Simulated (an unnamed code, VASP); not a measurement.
**Ga4SbAs3 in two plane-wave programs**

One calculation is typed for both programs; each brings its own data sets. How far apart do they land? The cell is taken from a series of runs on this material, whose earlier steps may have relaxed, scaled, displaced or heated it; both programs get it as it stands.

Program: the unnamed code. Level of theory: plane waves, with VASP 6.6.1 beside it; PBEsol. Results are calculated unless marked as measured.

### 1. Set-up

The structure is orthorhombic, space group Amm2 (No. 38). Conventional cell: a = 4.076 Å, b = 8.151 Å, c = 11.527 Å, α = 90.00°, β = 90.00°, γ = 90.00°. Nearest to Sb lie 4 Ga at 2.50 Å. Nearest to As lie 4 Ga at 2.50 Å. As has 4 Ga at 2.50 Å nearest. Nearest to Ga lie 4 As at 2.50 Å. Nearest to Ga lie 3 As at 2.50 Å and 1 Sb at 2.50 Å. Nearest to Ga lie 2 As at 2.50 Å and 2 Sb at 2.50 Å. Farther neighbours are not listed.

### 2. The unnamed code: relaxation of cell and atoms, PBEsol

The unnamed code runs on its PAW soft_1 files.

The relaxed volume is the usual yardstick between codes: in a stiff, nearly cubic crystal its relative difference is about their pressure difference at one cell divided by the bulk modulus.

File input.yaml:

```yaml
crystal:
  lattice:
    - [0.0, 5.76375, 5.76375]
    - [5.76375, 0.0, 5.76375]
    - [5.76375, 5.76375, 0.0]
  atoms:
    - { symbol: Sb, position: [0.375, 0.375, 0.375] }
    - { symbol: Sb, position: [0.375, 0.375, 0.875] }
    - { symbol: As, position: [0.375, 0.875, 0.375] }
    - { symbol: As, position: [0.375, 0.875, 0.875] }
    - { symbol: As, position: [0.875, 0.375, 0.375] }
    - { symbol: As, position: [0.875, 0.375, 0.875] }
    - { symbol: As, position: [0.875, 0.875, 0.375] }
    - { symbol: As, position: [0.875, 0.875, 0.875] }
    - { symbol: Ga, position: [0.0, 0.0, 0.0] }
    - { symbol: Ga, position: [0.0, 0.0, 0.5] }
    - { symbol: Ga, position: [0.0, 0.5, 0.0] }
    - { symbol: Ga, position: [1.0, 0.5, 0.5] }
    - { symbol: Ga, position: [0.5, 0.0, 0.0] }
    - { symbol: Ga, position: [0.5, 1.0, 0.5] }
    - { symbol: Ga, position: [0.5, 0.5, 0.0] }
    - { symbol: Ga, position: [0.5, 0.5, 0.5] }
kpoints:
  mp_grid: { grid: [4, 4, 4] }
scf:
  occupations: { method: fermi_dirac, width: 0.02 }
hamiltonian:
  xc: pbesol
  pseudopotentials: { kind: paw, paw: { folder: soft_1 }, xc_functional: pbe }
basis:
  ecutwfc: 600
output:
  forces: true
  stress: true
relax:
  f_tol: 0.005
  max_steps: 70
  cell: { stress_tol: 0.02, p_target: 0 }
```

Launch:

```console
$ dft run input.yaml --threads 4 --pin off --max-ram 10240MiB --backend cpu --events-out ev --progress --plain --runs-dir out
```

Numbers of over 12 decimals in the logs are rounded to 6 here.

Output:

```text
Engine: dft, aarch64-unknown-linux-gnu
Pseudopotentials: kind: paw
Pseudopotential: Sb, paw, valence charge 15, recommended cutoff 420 eV (normal), soft_1/Sb.paw
Pseudopotential: As, paw, valence charge 15, recommended cutoff 420 eV (normal), soft_1/As.paw
Pseudopotential: Ga, paw, valence charge 13, recommended cutoff 420 eV (normal), soft_1/Ga.paw
Functional definition: PBEsol
  exchange = pbesol_x
  correlation = pbesol_c
Crystal: 16 atoms, lattice volume = 382.953 Å³
Basis set: ecut = 600 eV, 12675 PW (Γ), exchange–correlation on 144×144×144 points (8 copies of the dense FFT grid, shifted against one another)
Bands: 135, of which v1, the nominal top of the filled ones, is band 112 counted from 1 (111 counted from 0)
Symmetry: 8 space group operations
Space group: Amm2 (ITA 38), of the structure as read, at distance tolerance 7.3e-5 Å
k-points: 18 of 64 (time reversal used)
Non-local potential: Sb, projectors of the file, l = 0: 2, l = 1: 2, l = 2: 2, l = 3: 1
Non-local potential: As, projectors of the file, l = 0: 2, l = 1: 2, l = 2: 3, l = 3: 1
Non-local potential: Ga, projectors of the file, l = 0: 2, l = 1: 2, l = 2: 3, l = 3: 1
PAW form: soft (Blöchl's): semilocal exchange-correlation on the pseudo side does not see the compensation charge
PAW frozen core: Sb, regenerated for the run's functional, and the local potential with it (the file was generated under x = pbe(κ = 0.804, μ = 0.219515), c = pbe(β = 0.066725))
PAW frozen core: As, regenerated for the run's functional, and the local potential with it (the file was generated under x = pbe(κ = 0.804, μ = 0.219515), c = pbe(β = 0.066725))
PAW frozen core: Ga, regenerated for the run's functional, and the local potential with it (the file was generated under x = pbe(κ = 0.804, μ = 0.219515), c = pbe(β = 0.066725))
PAW one-centre angular grid: Sb, 590 points (default); XC on 64 Gauss nodes
PAW one-centre angular grid: As, 590 points (default); XC on 64 Gauss nodes
PAW one-centre angular grid: Ga, 590 points (default); XC on 64 Gauss nodes
Initial density: superposition of atomic densities (chi_scale 0.1, normalization cell, long waves kept (reshape's long-wave potential 0.03 eV rms))
Initial wavefunctions: pseudopotential atomic-orbital guess
Functional: x = pbesol(κ = 0.804, μ = 0.123457), c = pbesol(β = 0.046)
SCF iter   1: F=—  HF=-71644.468903 eV  |F-HF|=—  |Δ(HF+E_count)|=         —  Δρ=3.99e-2  dr2=3.73e0  ethr=3.10e-3  ⟨swp⟩=6.0  Hψ=9640  notcnv=0  defer=12
preconditioner: auto → Resta (q_TF=auto, 2.495 Å⁻¹)  ε∞=3.5  [insulator: Δε(μ)=0.234 eV  Ē_g=14.507 eV  σ=0.020 eV  W_gap=0.99  n_scr=112 (ndim 8)  ℏωp=22.8 eV  f_vac=0.002  D(μ)=0.01/eV (n_scr^D=0)  ε∞_Penn≈3.5]
SCF iter   2: F=—  HF=-71643.919780 eV  |F-HF|=—  |Δ(HF+E_count)|=   5.49e-1  Δρ=2.25e-2  dr2=1.33e0  ethr=1.66e-3  ⟨swp⟩=2.0  Hψ=2934  notcnv=0  defer=287
SCF iter   3: F=—  HF=-71643.597016 eV  |F-HF|=—  |Δ(HF+E_count)|=   3.23e-1  Δρ=1.99e-3  dr2=1.95e-2  ethr=5.95e-4  ⟨swp⟩=2.3  Hψ=2755  notcnv=0  defer=287
SCF iter   4: F=—  HF=-71643.598327 eV  |F-HF|=—  |Δ(HF+E_count)|=   1.31e-3  Δρ=1.52e-3  dr2=8.86e-3  ethr=8.69e-6  ⟨swp⟩=2.1  Hψ=4287  notcnv=0  defer=287
SCF iter   5: F=—  HF=-71643.601651 eV  |F-HF|=—  |Δ(HF+E_count)|=   3.32e-3  Δρ=5.68e-4  dr2=2.09e-3  ethr=3.95e-6  ⟨swp⟩=2.0  Hψ=3566  notcnv=0  defer=287
SCF iter   6: F=—  HF=-71643.601693 eV  |F-HF|=—  |Δ(HF+E_count)|=   4.20e-5  Δρ=1.91e-4  dr2=2.33e-4  ethr=9.32e-7  ⟨swp⟩=2.0  Hψ=4219  notcnv=0  defer=287
SCF iter   7: F=—  HF=-71643.601816 eV  |F-HF|=—  |Δ(HF+E_count)|=   1.23e-4  Δρ=5.88e-5  dr2=1.69e-5  ethr=1.04e-7  ⟨swp⟩=2.0  Hψ=3439  notcnv=0  defer=287
SCF iter   8: F=—  HF=-71643.601924 eV  |F-HF|=—  |Δ(HF+E_count)|=   1.08e-4  Δρ=1.84e-5  dr2=1.18e-6  ethr=7.56e-9  ⟨swp⟩=3.0  Hψ=4047  notcnv=0  defer=287
SCF iter   9: F=—  HF=-71643.601926 eV  |F-HF|=—  |Δ(HF+E_count)|=   2.17e-6  Δρ=6.16e-6  dr2=1.11e-7  ethr=5.28e-10  ⟨swp⟩=2.0  Hψ=3620  notcnv=0  defer=287
SCF iter  10: F=-71643.601926 eV  HF=-71643.601927 eV  |F-HF|=4.88e-8  |Δ(HF+E_count)|=   9.09e-9  Δρ=2.86e-6  dr2=2.58e-8  ethr=4.46e-11  ⟨swp⟩=5.0  Hψ=8535  notcnv=0
SCF 1 converged in 10 iterations: F = -71643.601926 eV  dr2 = 2.58e-8
  greatest PAW one-centre occupation: 0.999 electrons in one spin orbital (limit 2), on the As atom at site 3 (counted from 0), in its partial waves of l = 2
relax step   1: F+E_penalty+E_count = -71643.60192646 eV  Δ(F+E_penalty+E_count) = +0.000e0 eV  max|allowed force component| = 1.441e0 eV/Å  Δτ_max = 0.0000 Å  P = +0.892 GPa  Ω = 382.953 Å³  (10 SCF iters, dr2 threshold 1.00e-7 eV, accepted)
[...]
relax step   4: F+E_penalty+E_count = -71643.99297871 eV  Δ(F+E_penalty+E_count) = -1.384e-3 eV  max|allowed force component| = 1.734e-2 eV/Å  Δτ_max = 0.0052 Å  P = -0.011 GPa  Ω = 386.074 Å³  energy of the carried Pulay correction = -3.716e-5 eV  (5 SCF iters, dr2 threshold 1.45e-7 eV, accepted)
[...]
relax step   5: F+E_penalty+E_count = -71643.99301331 eV  Δ(F+E_penalty+E_count) = -3.460e-5 eV  max|allowed force component| = 1.178e-2 eV/Å  Δτ_max = 0.0032 Å  P = +0.007 GPa  Ω = 385.967 Å³  energy of the carried Pulay correction = -3.588e-5 eV  (5 SCF iters, dr2 threshold 1.88e-8 eV, accepted)
[...]
relax step   6: F+E_penalty+E_count = -71643.99304519 eV  Δ(F+E_penalty+E_count) = -3.188e-5 eV  max|allowed force component| = 1.734e-3 eV/Å  Δτ_max = 0.0011 Å  P = +0.001 GPa  Ω = 386.000 Å³  energy of the carried Pulay correction = -3.628e-5 eV  (5 SCF iters, dr2 threshold 8.68e-9 eV, accepted)
[...]
relax step   7: F+E_penalty+E_count = -71643.99308358 eV  Δ(F+E_penalty+E_count) = -3.839e-5 eV  max|allowed force component| = 1.734e-3 eV/Å  Δτ_max = 0.0000 Å  P = +0.001 GPa  Ω = 386.000 Å³  stress off target by 2.22e-3 GPa  SCF on the basis re-selected at this cell (its energy is not comparable with the rows above)  (6 SCF iters)
basis re-selected at this cell: Δ(F+E_penalty+E_count) = -3.839e-5 eV, ΔP = +0.000 GPa vs the last step (what re-selecting the basis moved, of the pressure what is left beyond the Pulay correction that the steps carried, after the strain that the cell walked since its last selection, with what the two solves' SCF thresholds leave and, on support functions, any second-order correction that the steps lacked; it is no m [...]
SCF converged after 6 iterations
Free energy (F): -71643.993084 eV
Harris-Foulkes:  -71643.993084 eV  (|F-HF|=1.46e-11)
Internal energy: -71643.992908 eV  (E = F + TS)
E sigma→0 (E₀):  -71643.992996 eV
Entropy (-TS):   -0.000175 eV (-0.011 meV/atom)
Fermi energy:    7.884068 eV
--- Per-component energies (eV) ---
  E_band       = -2471.745868
  E_kinetic    = 1809.244814
  E_local      = -28878.997642  (includes V_loc(G=0)·N_el)
  E_nonlocal   = -2302.028301
  E_hartree    = 16314.806571
  E_xc         = -1117.219960
  E_vxc        = -1070.365620  (∫ρ·V_xc dr)
  E_paw        = -36383.482448  (= ΣΔE_a)
  E_vpaw       = -4659.212244  (= ΣTr[D̂ρ^β])
  E_aug_tail   = -0.000003  (compensation charges beyond the density's cutoff)
  E_ewald      = -21099.682064
  E_core_change = 13.366124  (= ΣΔE_core)
  E_smearing   = -0.000175  (= −TS)
  E_closure    = 0.000000  (closes the sum)
  Σ components = -71643.993084   (vs F -71643.993084, Δ=0.00e0)
--- Forces (eV/Å), atoms counted from 1 ---
  atom   1  Sb     0.00000000     0.00000000    -0.00011807
  atom   2  Sb     0.00000000     0.00000000    -0.00011807
  atom   3  As    -0.00001133     0.00001133     0.00021338
  atom   4  As    -0.00001133     0.00001133     0.00021338
  atom   5  As     0.00001133    -0.00001133     0.00021338
  atom   6  As     0.00001133    -0.00001133     0.00021338
  atom   7  As     0.00000000     0.00000000     0.00024487
  atom   8  As     0.00000000     0.00000000     0.00024487
  atom   9  Ga     0.00000000    -0.00000000    -0.00173362
  atom  10  Ga     0.00000000    -0.00000000    -0.00173362
  atom  11  Ga     0.00016938    -0.00016938     0.00076971
  atom  12  Ga     0.00016938    -0.00016938     0.00076971
  atom  13  Ga    -0.00016938     0.00016938     0.00076971
  atom  14  Ga    -0.00016938     0.00016938     0.00076971
  atom  15  Ga    -0.00000000    -0.00000000    -0.00035944
  atom  16  Ga    -0.00000000    -0.00000000    -0.00035944
  max |Σ_I F_I| component: 1.52e-7 eV/Å
--- Stress (GPa, compression-positive) ---
        0.000936       0.001287       0.000000
        0.001287       0.000936      -0.000000
        0.000000       0.000000       0.001245
  P = ⅓ Tr σ = 0.0010 GPa (0.010 kbar)
--- Relaxed structure (6 steps of the walk, 6 accepted, 1 SCFs on fresh bases) ---
  F+E_penalty+E_count = -71643.99308358 eV   max|allowed force component| = 1.734e-3 eV/Å   (the final SCF, on the basis selected at the relaxed cell)
  cell:  # Å, volume = 386.0002 Å³
    - [-0.00433196, 5.776513, 5.783973]
    - [5.776513, -0.00433196, 5.783973]
    - [5.772181, 5.772181, 0]
  atoms:
    - { symbol: Sb, position: [0.374869, 0.374869, 0.375131] }
    - { symbol: Sb, position: [0.374869, 0.374869, 0.875131] }
    - { symbol: As, position: [0.374691, 0.875430, 0.374940] }
    - { symbol: As, position: [0.374691, 0.875430, 0.874940] }
    - { symbol: As, position: [0.875430, 0.374691, 0.374940] }
    - { symbol: As, position: [0.875430, 0.374691, 0.874940] }
    - { symbol: As, position: [0.874413, 0.874413, 0.375587] }
    - { symbol: As, position: [0.874413, 0.874413, 0.875587] }
    - { symbol: Ga, position: [-0.00107132, -0.00107132, 0.00107132] }
    - { symbol: Ga, position: [-0.00107132, -0.00107132, 0.501071] }
    - { symbol: Ga, position: [-0.013399, 0.505004, 0.00419758] }
    - { symbol: Ga, position: [0.986601, 0.505004, 0.504198] }
    - { symbol: Ga, position: [0.505004, -0.013399, 0.00419758] }
    - { symbol: Ga, position: [0.505004, 0.986601, 0.504198] }
    - { symbol: Ga, position: [0.510064, 0.510064, -0.010064] }
    - { symbol: Ga, position: [0.510064, 0.510064, 0.489936] }
```

Together with a second run for the bands and any earlier pass of the relaxation (not shown), it took 6.8 min on 4 threads of Arm Neoverse V1, shared host.

The column dr2 measures how far the density is from self-consistency, as an energy; F and HF (Harris–Foulkes) agree once it is small.

[end of part 1 of 2]

[Lines on the potential files, build, host, timing and source positions are cut from VASP's logs without a mark.]

[Logs are printed without paths, hosts, clocks, repeated set-up lines and the standing remarks that a program may print on its own settings, such as how far it seeks lower states.]

[Hosts, paths, dates, database ids (printed as entryN), source tags and the programs' standing remarks are cut or masked in the printed files.]

[VASP runs that did not converge can be left out without a line of their own.]
